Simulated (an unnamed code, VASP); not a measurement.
Te2Pd: VASP beside the unnamed code

```
Pd Te
1.0
     3.96800    0.00000    0.00000
    -1.98400    3.43639    0.00000
     0.00000    0.00000   32.00000
Pd Te
1 2
Direct
  0.00000 0.00000 0.50000
  0.33333 0.66667 0.54158
  0.66667 0.33333 0.45842
```

Alike in both runs: task single point; functional PBE; dispersion D3(BJ); k mesh 12 × 12 × 1; occupations gaussian, width 0.01 eV; no spin polarisation.

|  | VASP | unnamed code |
| --- | --- | --- |
| version | VASP 6.6.1 | unnamed code |
| potentials or method | VASP PAW PBE potentials, release 64 (Pd, Te) | scalar-relativistic, plane waves, PAW |
| plane-wave cutoff (eV) | 520 | 420 |
| valence electrons in the cell | 22 | 50 |

The unnamed code gave:

| Quantity | Value |
| --- | --- |
| gap on the k mesh at the Fermi level (eV) | 0.37 |
| least direct gap on the mesh (eV) | 0.76 |
| rms of the force components (eV/Å) | 0.330 |

Question: What did VASP give for the same quantities?

Answer: gap on the k mesh at the Fermi level (eV): 0.36; least direct gap on the mesh (eV): 0.75; rms of the force components (eV/Å): 0.323.

Atom by atom the forces differ by 0.006 eV/Å (rms over components). With one functional, cell and mesh, what is left measures potentials, basis and numerics. The two sets of potentials don't hold the same shells in valence.

Caveats: spin-orbit coupling is left out, which moves the levels of the heavy elements. Expect the measured gap to be larger: semilocal functionals such as PBE lack the derivative discontinuity.

Time and hardware:

|  | VASP | unnamed code |
| --- | --- | --- |
| wall time | not given | 19 s |
| run on | 1 core | 1 thread |
| processor | Intel Xeon 6975P-C (Granite Rapids) | Intel Xeon Platinum 8488C (Sapphire Rapids) |
| launch command | `mpirun -np 1 vasp_std > vasp.out` | `dft run input.yaml --threads 1 --pin off --max-ram 3072MiB --backend cpu --events-out ev --progress --plain --runs-dir out` |

Each run was timed once on a host shared with other jobs, which can slow it. A time includes anything else that the run computed. The unnamed code was a development build. These times show the scale of the cost.
